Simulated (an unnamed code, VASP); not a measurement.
# Cross-check of Te2Mo (bilayer of 2H-MoTe2 monolayer) between VASP and the unnamed code, part 2 of 2

Wanted: the spread between two codes on one cell, functional and k mesh.

VASP 6.6.1 and the unnamed code.

So far: The structure; VASP: band structure, PBE with D3(BJ).

## Step 3: unnamed code: band structure, PBE with D3(BJ)

Level of this step: the unnamed code beside VASP: Kohn-Sham DFT, plane waves, PBE with D3(BJ) (unnamed code).

The unnamed code runs on its default PAW (the set named soft_2) files.

The same cell, functional, mesh and smearing now go to the unnamed code, which takes its cutoff from its data sets.

File input.yaml:

```yaml
crystal:
  lattice:
    - [3.4973337266, 0.0, 0.0]
    - [-1.7486668633, 3.0287798527, 0.0]
    - [0.0, 0.0, 27.3602129336]
  atoms:
    - { symbol: Mo, position: [0.33333333, 0.66666667, 0.3748996909] }
    - { symbol: Mo, position: [0.66666667, 0.33333333, 0.6251003091] }
    - { symbol: Te, position: [0.66666667, 0.33333333, 0.3086163688] }
    - { symbol: Te, position: [0.66666667, 0.33333333, 0.4412322725] }
    - { symbol: Te, position: [0.33333333, 0.66666667, 0.5587677275] }
    - { symbol: Te, position: [0.33333333, 0.66666667, 0.6913836312] }
hamiltonian:
  xc: pbe
  pseudopotentials: { kind: paw }
  dispersion: d3bj
kpoints:
  mp_grid: { grid: [12, 12, 1] }
  band_path:
    path:
      - [0.0, 0.0, 0.0]
      - [0.03846, 0.0, 0.0]
      - [0.07692, 0.0, 0.0]
      - [0.15385, 0.0, 0.0]
      - [0.19231, 0.0, 0.0]
      - [0.26923, 0.0, 0.0]
      - [0.30769, 0.0, 0.0]
      - [0.34615, 0.0, 0.0]
      - [0.42308, 0.0, 0.0]
      - [0.46154, 0.0, 0.0]
      - [0.5, 0.0, 0.0]
      - [0.48718, 0.02564, 0.0]
      - [0.47436, 0.05128, 0.0]
      - [0.44872, 0.10256, 0.0]
      - [0.4359, 0.12821, 0.0]
      - [0.41026, 0.17949, 0.0]
      - [0.39744, 0.20513, 0.0]
      - [0.37179, 0.25641, 0.0]
      - [0.35897, 0.28205, 0.0]
      - [0.34615, 0.30769, 0.0]
      - [0.33333, 0.33333, 0.0]
      - [0.30769, 0.30769, 0.0]
      - [0.25641, 0.25641, 0.0]
      - [0.23077, 0.23077, 0.0]
      - [0.20513, 0.20513, 0.0]
      - [0.15385, 0.15385, 0.0]
      - [0.12821, 0.12821, 0.0]
      - [0.07692, 0.07692, 0.0]
      - [0.05128, 0.05128, 0.0]
      - [0.0, 0.0, 0.0]
    npoints: 1
scf:
  occupations: { method: gaussian, width: 0.03 }
  n_extra_bands: 9
efield:
  axis: 3
  dipole_correction: true
  ramp_width: 0.04
output:
  forces: true
  eigenvalues: true
```

Command:

```sh
$ dft run input.yaml --threads 4 --pin off --max-ram 9216MiB --backend cpu --events-out ev --progress --plain --runs-dir out
```

Numbers of over 12 decimals in the logs are rounded to 6 here.

What it wrote:

```text
scf.n_extra_bands = 9 over 46 filled bands (N_el = 92.0): the run solves 55 bands
Engine: dft, aarch64-unknown-linux-gnu
Pseudopotentials: kind: paw
Pseudopotential: Mo, paw, valence charge 14, recommended cutoff 420 eV (normal), Mo.paw
Pseudopotential: Te, paw, valence charge 16, recommended cutoff 420 eV (normal), Te.paw
Functional definition: PBE
  parameter kappa = 0.804
  parameter beta = 0.066725
  exchange = pbe_x(kappa = kappa, mu = beta*pi^2/3)
  correlation = pbe_c(beta = beta)
Crystal: 6 atoms, lattice volume = 289.817 Å³
Basis set: ecut = 420 eV, 5641 PW (Γ), exchange–correlation on 48×48×384 points (8 copies of the dense FFT grid, shifted against one another)
Bands: 55, of which v1, the nominal top of the filled ones, is band 46 counted from 1 (45 counted from 0)
Symmetry: 6 space group operations
k-points: 19 of 144 (time reversal used)
Non-local potential: Mo, projectors of the file, l = 0: 3, l = 1: 2, l = 2: 2, l = 3: 1
Non-local potential: Te, projectors of the file, l = 0: 2, l = 1: 2, l = 2: 2, l = 3: 2
PAW form: soft (Blöchl's): semilocal exchange-correlation on the pseudo side does not see the compensation charge
PAW one-centre angular grid: Mo, 590 points (default); XC on 64 Gauss nodes
PAW one-centre angular grid: Te, 590 points (default); XC on 64 Gauss nodes
Initial density: superposition of atomic densities (neutral atoms: chi_scale 0, normalization atom), corrected by the library's trained network
Initial wavefunctions: pseudopotential atomic-orbital guess
Functional: x = pbe(κ = 0.804, μ = 0.219515), c = pbe(β = 0.066725)
SCF iter   1: F=—  HF=-37836.219495 eV  |F-HF|=—  |Δ(HF+E_count)|=         —  Δρ=3.44e-3  dr2=1.08e-1  ethr=1.77e-3  p=0.000 e·Å  D=8.51e-14 V/Å  ΔV_dip=-0.00 eV  dr2_dipole=3.11e-9  V_vac-E_F(+/−)=4.20/4.21 eV  ⟨swp⟩=12.0  Hψ=4786  notcnv=0
efield: sawtooth ramp at fractional position 0.9800 (placed from the atoms, in the widest stretch of the axis that holds none; the zero of the levels goes with the place), width 0.0400; the density the first Hamiltonian is built on has a dipole p = 0.000 e·Å; the dipole correction subtracts the counter field D = 8.51e-14 V/Å, which shifts the + side's vacuum level by -0.00 eV against the − side's; the planar-averaged density in the ramp window peaks in size at 2.5e-5 e/Å³
preconditioner: auto → Resta (q_TF=auto, 2.253 Å⁻¹)  ε∞=4.4  [insulator: Δε(μ)=0.843 eV  Ē_g=7.111 eV  σ=0.030 eV  W_gap=1.00  n_scr=60 (ndim 8)  ℏωp=13.1 eV  f_vac=0.487  D(μ)=0.00/eV (n_scr^D=0)  ε∞_Penn≈4.4  vacuum switching on, ρ_ref=3.7e-3 e/Å³]
SCF iter   2: F=—  HF=-37836.223220 eV  |F-HF|=—  |Δ(HF+E_count)|=   3.72e-3  Δρ=2.09e-3  dr2=5.29e-2  ethr=1.17e-4  p=-0.000 e·Å  D=-1.01e-5 V/Å  ΔV_dip=0.00 eV  dr2_dipole=5.93e-10  V_vac-E_F(+/−)=4.37/4.37 eV  ⟨swp⟩=3.1  Hψ=1689  notcnv=0  defer=37
SCF iter   3: F=—  HF=-37836.220897 eV  |F-HF|=—  |Δ(HF+E_count)|=   2.32e-3  Δρ=1.44e-3  dr2=2.29e-3  ethr=5.75e-5  p=-0.000 e·Å  D=-1.02e-5 V/Å  ΔV_dip=0.00 eV  dr2_dipole=1.80e-9  V_vac-E_F(+/−)=4.27/4.27 eV  ⟨swp⟩=2.1  Hψ=1294  notcnv=0  defer=37
SCF iter   4: F=—  HF=-37836.223759 eV  |F-HF|=—  |Δ(HF+E_count)|=   2.86e-3  Δρ=1.31e-4  dr2=9.58e-5  ethr=2.48e-6  p=0.000 e·Å  D=1.35e-5 V/Å  ΔV_dip=-0.00 eV  dr2_dipole=1.42e-8  V_vac-E_F(+/−)=4.23/4.23 eV  ⟨swp⟩=2.3  Hψ=1476  notcnv=0  defer=37
SCF iter   5: F=—  HF=-37836.223938 eV  |F-HF|=—  |Δ(HF+E_count)|=   1.79e-4  Δρ=8.55e-5  dr2=5.03e-5  ethr=1.04e-7  p=-0.000 e·Å  D=-3.60e-6 V/Å  ΔV_dip=0.00 eV  dr2_dipole=9.48e-9  V_vac-E_F(+/−)=4.23/4.23 eV  ⟨swp⟩=3.1  Hψ=2062  notcnv=0  defer=37
SCF iter   6: F=—  HF=-37836.223942 eV  |F-HF|=—  |Δ(HF+E_count)|=   3.33e-6  Δρ=4.67e-5  dr2=1.44e-5  ethr=5.47e-8  p=0.000 e·Å  D=5.25e-6 V/Å  ΔV_dip=-0.00 eV  dr2_dipole=6.49e-9  V_vac-E_F(+/−)=4.23/4.23 eV  ⟨swp⟩=2.0  Hψ=1223  notcnv=0  defer=37
SCF iter   7: F=—  HF=-37836.223942 eV  |F-HF|=—  |Δ(HF+E_count)|=   8.57e-7  Δρ=2.39e-5  dr2=3.91e-6  ethr=1.56e-8  p=-0.000 e·Å  D=-6.95e-7 V/Å  ΔV_dip=0.00 eV  dr2_dipole=4.13e-11  V_vac-E_F(+/−)=4.23/4.23 eV  ⟨swp⟩=1.5  Hψ=1068  notcnv=0  defer=37
SCF iter   8: F=—  HF=-37836.223943 eV  |F-HF|=—  |Δ(HF+E_count)|=   7.30e-7  Δρ=8.68e-6  dr2=5.63e-7  ethr=4.25e-9  p=0.000 e·Å  D=1.06e-5 V/Å  ΔV_dip=-0.00 eV  dr2_dipole=3.21e-8  V_vac-E_F(+/−)=4.23/4.23 eV  ⟨swp⟩=2.0  Hψ=1234  notcnv=0  defer=37
SCF iter   9: F=—  HF=-37836.223943 eV  |F-HF|=—  |Δ(HF+E_count)|=   1.14e-7  Δρ=5.77e-6  dr2=4.09e-7  ethr=1.09e-10  p=-0.000 e·Å  D=-1.77e-5 V/Å  ΔV_dip=0.00 eV  dr2_dipole=8.13e-8  V_vac-E_F(+/−)=4.23/4.23 eV  ⟨swp⟩=13.8  Hψ=4554  notcnv=0
SCF iter  10: F=-37836.223943 eV  HF=-37836.223943 eV  |F-HF|=1.67e-8  |Δ(HF+E_count)|=   3.79e-8  Δρ=1.01e-6  dr2=5.61e-9  ethr=1.09e-10  p=-0.000 e·Å  D=-9.62e-7 V/Å  ΔV_dip=0.00 eV  dr2_dipole=1.92e-10  V_vac-E_F(+/−)=4.23/4.23 eV  ⟨swp⟩=3.6  Hψ=3533  notcnv=0
SCF 1 converged in 10 iterations: F = -37836.223943 eV  dr2 = 5.61e-9
  greatest PAW one-centre occupation: 0.998 electrons in one spin orbital (limit 2), on the Mo atom at site 1 (counted from 0), in its partial waves of l = 0
NSCF: frozen V_eff on 30 k-points
efield: sawtooth ramp at fractional position 0.9800 (kept from the solve that this one continues, or follows in the run), width 0.0400; the density the first Hamiltonian is built on has a dipole p = -0.000 e·Å; the dipole correction subtracts the counter field D = -9.62e-7 V/Å, which shifts the + side's vacuum level by +0.00 eV against the − side's; the planar-averaged density in the ramp window peaks in size at 6.9e-6 e/Å³
SCF converged after 10 iterations
Free energy (F): -37836.223943 eV
Harris-Foulkes:  -37836.223943 eV  (|F-HF|=1.67e-8)
Internal energy: -37836.223943 eV  (E = F + TS)
E sigma→0 (E₀):  -37836.223943 eV
Fermi energy:    4.645096 eV
Dipole field:    D = 0.000015 V/Å  (p = 0.000023 e·Å, saw-weighted, corrected)
Work function:   Φ+ = 4.2253 eV   Φ− = 4.2257 eV
Levels:          The Fermi level and band energies are counted from a zero that moves with the ramp; work functions are not
--- Per-component energies (eV) ---
  E_band       = -1905.935867
  E_kinetic    = 1610.150871
  E_local      = -96966.722103  (includes V_loc(G=0)·N_el)
  E_nonlocal   = -952.601228
  E_hartree    = 48545.593108
  E_xc         = -866.187552
  E_vxc        = -877.470440  (∫ρ·V_xc dr)
  E_paw        = -25054.001389  (= ΣΔE_a)
  E_vpaw       = -1810.470952  (= ΣTr[D̂ρ^β])
  E_aug_tail   = -0.000616  (compensation charges beyond the density's cutoff)
  E_efield     = 0.000000  (sawtooth field / dipole correction)
  E_vefield    = 0.000000  (∫n·V_field dr)
  E_ewald      = 35850.402734
  E_disp       = -2.857766  (pairwise vdW)
  E_smearing   = -0.000000  (= −TS)
  E_closure    = 0.000000  (closes the sum)
  Σ components = -37836.223943   (vs F -37836.223943, Δ=0.00e0)
--- Forces (eV/Å), atoms counted from 1 ---
  atom   1  Mo     0.00000000    -0.00000000    -0.00603443
  atom   2  Mo    -0.00000000     0.00000000     0.00601553
  atom   3  Te    -0.00000000     0.00000000    -0.05497403
  atom   4  Te    -0.00000000     0.00000000     0.05959818
  atom   5  Te     0.00000000    -0.00000000    -0.05960468
  atom   6  Te     0.00000000    -0.00000000     0.05498824
  max |Σ_I F_I| component: 1.12e-5 eV/Å
--- Band table (eV; the first three rows and the last of 19) ---
  k-point 0: bands = [... 42 lower, 3.2262, 3.2262, 3.3177, 4.2064, 7.1592, 7.1592, 7.2773, 7.2773, ... 5 higher]
  k-point 1: bands = [... 42 lower, 3.1751, 3.3156, 3.3726, 4.1649, 6.7759, 6.8624, 6.9480, 7.0310, ... 5 higher]
  k-point 2: bands = [... 42 lower, 3.0135, 3.2864, 3.3429, 3.8255, 6.0425, 6.1595, 6.3075, 6.4707, ... 5 higher]
  k-point 18: bands = [... 42 lower, 2.2546, 2.2546, 3.9345, 4.0952, 5.2396, 5.2396, 5.5252, 6.1195, ... 5 higher]
```

Wall time 17 s (4 threads of Arm Neoverse V1, shared host); peak memory 0.83 GiB.

## Step 4: Differences

Known differences besides the PAW data sets themselves: the data sets hold 92 valence electrons in the unnamed code (default PAW (the set named soft_2) files) and 36 in VASP; the cutoff is 420 eV in the unnamed code and 350 eV in VASP (PREC = Normal). Total energies have different zeros and are not compared.

Both answers:

| quantity | unnamed code | VASP | difference |
| --- | --- | --- | --- |
| gap over the path points (eV) | 0.838 | 0.832 | +0.006 |

Levels at points of the path, from each program's valence-band top (eV; 4 filled, then empty):

| k (reciprocal lattice) | unnamed code | VASP |
| --- | --- | --- |
| 0.000 0.000 0.000 | -0.98 -0.98 -0.89 0.00 2.95 2.95 3.07 | -0.99 -0.99 -0.90 0.00 2.98 2.98 3.10 |
| 0.038 0.000 0.000 | -0.99 -0.96 -0.87 0.00 2.85 2.95 2.97 | -1.01 -0.97 -0.88 0.00 2.88 2.98 3.00 |
| 0.077 0.000 0.000 | -1.02 -0.90 -0.84 -0.03 2.61 2.71 2.81 | -1.03 -0.90 -0.85 -0.03 2.63 2.73 2.82 |
| 0.154 0.000 0.000 | -1.15 -0.90 -0.85 -0.30 1.97 2.06 2.17 | -1.16 -0.90 -0.85 -0.30 1.97 2.06 2.17 |
| 0.192 0.000 0.000 | -1.30 -0.98 -0.91 -0.55 1.60 1.77 2.02 | -1.29 -0.98 -0.91 -0.55 1.61 1.78 2.01 |
| 0.269 0.000 0.000 | -1.11 -1.07 -1.01 -0.99 1.21 1.50 1.84 | -1.11 -1.07 -1.01 -0.99 1.21 1.50 1.84 |
| 0.308 0.000 0.000 | -1.21 -1.09 -0.91 -0.83 1.18 1.49 1.66 | -1.21 -1.09 -0.91 -0.83 1.18 1.48 1.66 |
| 0.346 0.000 0.000 | -1.25 -1.11 -0.77 -0.66 1.23 1.51 1.52 | -1.25 -1.11 -0.76 -0.66 1.22 1.51 1.51 |
| 0.423 0.000 0.000 | -1.14 -1.01 -0.56 -0.40 1.36 1.42 1.43 | -1.15 -1.02 -0.56 -0.39 1.34 1.41 1.42 |
| 0.462 0.000 0.000 | -1.05 -0.97 -0.52 -0.32 1.33 1.38 1.51 | -1.05 -0.98 -0.50 -0.31 1.31 1.36 1.49 |

At this near-relaxed geometry the largest component of a force difference is 59 meV/Å. Among the levels compared (up to four filled and three empty ones at each point), filled levels agree within 14 meV and empty ones within 34 meV.

## Step 5: Further runs

The difference is large enough to ask for its cause, so further runs change the set-up of one program at a time, as the table lists.

| run | r.m.s. force difference (meV/Å) |
| --- | --- |
| as above | 27 |
| unnamed code's larger PAW set (cutoff 640 eV) | 27 |

The further unnamed-code run took 41 s on 4 threads of Arm Neoverse V1, shared host.

## Step 6: unnamed code: single point, PBE with D3(BJ)

With cell and atoms fixed, the geometry can't cause a difference; cores, projectors, grids and the points listed under the comparison can.

input.yaml, the sections that differ from step 3:

```yaml
crystal:
  lattice:
    - [3.4973337266, 0.0, 0.0]
    - [-1.7486668633, 3.0287798527, 0.0]
    - [0.0, 0.0, 27.3602129336]
  atoms:
    - { symbol: Mo, position: [0.33333333, 0.66666667, 0.3657623351] }
    - { symbol: Mo, position: [0.66666667, 0.33333333, 0.6342376649] }
    - { symbol: Te, position: [0.66666667, 0.33333333, 0.299479013] }
    - { symbol: Te, position: [0.66666667, 0.33333333, 0.4320949167] }
    - { symbol: Te, position: [0.33333333, 0.66666667, 0.5679050833] }
    - { symbol: Te, position: [0.33333333, 0.66666667, 0.700520987] }
kpoints:
  mp_grid: { grid: [12, 12, 1] }
scf:
  occupations: { method: gaussian, width: 0.03 }
  n_extra_bands: 5
# hamiltonian, efield, output: as in step 3
```

What it wrote:

```text
[...]
Crystal: 6 atoms, lattice volume = 289.817 Å³
Basis set: ecut = 420 eV, 5641 PW (Γ), exchange–correlation on 48×48×384 points (8 copies of the dense FFT grid, shifted against one another)
Bands: 51, of which v1, the nominal top of the filled ones, is band 46 counted from 1 (45 counted from 0)
Symmetry: 6 space group operations
[...]
k-point 0: bands = [... 42 lower, 3.2212, 3.2212, 3.3239, 3.8347, 7.2349, 7.2349, 7.2737, 7.2737, ... 1 higher]
  k-point 1: bands = [... 42 lower, 3.1783, 3.3169, 3.3737, 3.8383, 6.8297, 6.8579, 6.9556, 6.9881, ... 1 higher]
  k-point 2: bands = [... 42 lower, 3.0218, 3.2819, 3.3440, 3.6662, 6.0066, 6.1289, 6.2841, 6.4015, ... 1 higher]
  k-point 18: bands = [... 42 lower, 2.2288, 2.2288, 3.9897, 4.0704, 5.2375, 5.2375, 5.6661, 6.0111, ... 1 higher]
[key lines of the parts left out:]
SCF converged after 10 iterations
Free energy (F): -37836.172190 eV
Fermi energy:    4.605968 eV
Dipole field:    D = -0.000012 V/Å  (p = -0.000019 e·Å, saw-weighted, corrected)
Work function:   Φ+ = 4.2621 eV   Φ− = 4.2618 eV
```

Wall time 9.2 s (4 threads); peak memory 0.73 GiB.

## Step 7: VASP: single point, PBE with D3(BJ)

The same cell, functional, mesh and smearing now go to VASP, with its own data sets and cutoff.

File INCAR:

```
SYSTEM = Te2Mo
PREC = Normal
ENCUT = 350
EDIFF = 1E-06
NELM = 120
ISMEAR = 0
SIGMA = 0.03
LREAL = .FALSE.
ALGO = Fast
GGA = PE
IVDW = 12
NBANDS = 24
LASPH = .TRUE.
LORBIT = 11
LWAVE = .FALSE.
LCHARG = .FALSE.
KPAR = 4
IDIPOL = 3
LDIPOL = .TRUE.
DIPOL = 0.5 0.5 0.5
```

File POSCAR:

```
Te2Mo
1.0
    3.4973337266      0.0000000000      0.0000000000
   -1.7486668633      3.0287798527      0.0000000000
    0.0000000000      0.0000000000     27.3602129336
Mo Te
2 4
Direct
    0.3333333300      0.6666666700      0.3657623351
    0.6666666700      0.3333333300      0.6342376649
    0.6666666700      0.3333333300      0.2994790130
    0.6666666700      0.3333333300      0.4320949167
    0.3333333300      0.6666666700      0.5679050833
    0.3333333300      0.6666666700      0.7005209870
```

File KPOINTS:

```
Automatic mesh
0
Gamma
12 12 1
0 0 0
```

The projector-augmented-wave data sets are Mo and Te (PBE family, release 64).

Command:

```sh
$ mpirun -np 4 vasp_std
```

What it wrote:

```text
[... set-up lines as in an earlier step ...]
 entering main loop
       N       E                     dE             d eps       ncg     rms          rms(c)
DAV:   1     0.186088187128E+03    0.18609E+03   -0.10458E+04   912   0.848E+02
DAV:   2    -0.197988809521E+02   -0.20589E+03   -0.19957E+03  1368   0.182E+02
DAV:   3    -0.367468617980E+02   -0.16948E+02   -0.16739E+02  1184   0.581E+01
DAV:   4    -0.374024910006E+02   -0.65563E+00   -0.65345E+00  1448   0.125E+01
[...]
RMM:  24    -0.360358146330E+02   -0.34982E-05   -0.38788E-07   568   0.316E-03    0.231E-03
RMM:  25    -0.360358185327E+02   -0.38997E-05   -0.15660E-07   387   0.154E-03    0.368E-04
RMM:  26    -0.360358191718E+02   -0.63910E-06   -0.59756E-08   291   0.132E-03
   1 F= -.38787066E+02 E0= -.38787066E+02  d E =-.785273E-18
```

OUTCAR, selected parts (step 7):

```text
 Edisp (eV)   -2.75125

  Total      -0.21740    -0.21740    -0.79790    -0.00000     0.00000     0.00000
  in kB      -1.20181    -1.20181    -4.41096    -0.00000     0.00000     0.00000
  external pressure =       -2.27 kB  Pullay stress =        0.00 kB

 POSITION                                       TOTAL-FORCE (eV/Angst)
 -----------------------------------------------------------------------------------
     -0.00000      2.01919     10.00734         0.000000      0.000000      0.030533
      1.74867      1.00959     17.35288        -0.000000     -0.000000     -0.030533
      1.74867      1.00959      8.19381         0.000000     -0.000000     -0.006213
      1.74867      1.00959     11.82221         0.000000     -0.000000      0.135864
     -0.00000      2.01919     15.53800        -0.000000      0.000000     -0.135864
     -0.00000      2.01919     19.16640        -0.000000      0.000000      0.006213
 -----------------------------------------------------------------------------------
    total drift:                                0.000000      0.000000      0.000000

  FREE ENERGIE OF THE ION-ELECTRON SYSTEM (eV)
  ---------------------------------------------------
  free  energy   TOTEN  =       -38.7870660730 eV

  energy  without entropy=      -38.7870660730  energy(sigma->0) =      -38.78706607

[... 2 parts as in an earlier step ...]

[... 1 further part left out ...]
[key lines of the parts left out:]
E-fermi :   1.3754
```

The gap is read on the k-mesh alone, so it is an upper bound where the band edges lie off the mesh.

## Step 8: Comparison

The two programs side by side:

| quantity | unnamed code | VASP | difference |
| --- | --- | --- | --- |
| gap on the k mesh (eV) | 1.073 | 1.069 | +0.004 |

Forces (eV/Å; atoms numbered as in POSCAR):

| atom | unnamed code x, y, z | VASP x, y, z |
| --- | --- | --- |
| Mo1 | 0.000, 0.000, 0.031 | 0.000, 0.000, 0.031 |
| Mo2 | 0.000, 0.000, -0.031 | 0.000, 0.000, -0.031 |
| Te3 | 0.000, 0.000, -0.065 | 0.000, 0.000, -0.006 |
| Te4 | 0.000, 0.000, 0.194 | 0.000, 0.000, 0.136 |
| Te5 | 0.000, 0.000, -0.194 | 0.000, 0.000, -0.136 |
| Te6 | 0.000, 0.000, 0.065 | 0.000, 0.000, 0.006 |

The forces differ by 28 meV/Å r.m.s., which is 59.2 % of the r.m.s. force of 0.05 eV/Å (both taken over all components).

## Step 9: What moves the difference

The difference is large enough to ask for its cause, so further runs change the set-up of one program at a time, as the table lists.

| run | r.m.s. force difference (meV/Å) |
| --- | --- |
| as above | 28 |
| unnamed code's larger PAW set (cutoff 640 eV) | 28 |
| norm-conserving potentials (cutoff 1120 eV) | 29 |

Wall times of the further runs, in the table's order: the unnamed code 24 s and the unnamed code 65 s, on 4 threads of Arm Neoverse V1, shared host.

## Step 10: Summary of results

* r.m.s. force difference (band structure, PBE with D3(BJ)): 27 meV/Å
* r.m.s. force difference (single point, PBE with D3(BJ)): 28 meV/Å

The r.m.s. force difference is 28 meV/Å (single point, PBE with D3(BJ)), beyond the 12 meV/Å picked in this series as the mark of a large difference. For band structure, PBE with D3(BJ): no further run halves the r.m.s. force difference; only the unnamed code's side was varied. For single point, PBE with D3(BJ): no further run halves the r.m.s. force difference; only the unnamed code's side was varied, and the unnamed code's runs with other potentials lie closer to each other than to VASP, which for this quantity points to VASP's side; this was not tested here. 1 further run on this material is not shown. Differences of this kind measure data sets and numerical settings, not the functional's error against experiment.

[Lines on the potential files, build, host, timing and source positions are cut from VASP's logs without a mark.]

[Logs are printed without paths, hosts, clocks, repeated set-up lines and the standing remarks that a program may print on its own settings, such as how far it seeks lower states.]

[Hosts, paths, dates, database ids (printed as entryN), source tags and the programs' standing remarks are cut or masked in the printed files.]
